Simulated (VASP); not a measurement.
```yaml
crystal:
  lattice:
    - [0.00000, 2.16453, 2.16453]
    - [2.16453, 0.00000, 2.16453]
    - [2.16453, 2.16453, 0.00000]
  atoms:
    - { symbol: Be, position: [0.23845, 0.26155, 0.23845] }
    - { symbol: Be, position: [0.75000, 0.75000, 0.75000] }
    - { symbol: C, position: [0.00000, 0.00000, 0.00000] }
```

Level of theory: PBE GGA, VASP's PBE PAW potentials (set 64) (plane waves; VASP 6.6.1). Settings: 600 eV cut-off, 8×8×8 Γ-centred mesh, Gaussian smearing of 0.050 eV, potentials Be C.

Task: What does the run give for the energy per atom (σ→0), largest force?

Result: 
```json
{
 "energy per atom (σ→0)": "-5.814 eV/atom",
 "largest_force": "0.537 eV/Å"
}
```

The compound is Be2C in the antifluorite structure. This cell was strained or had an atom moved on purpose.
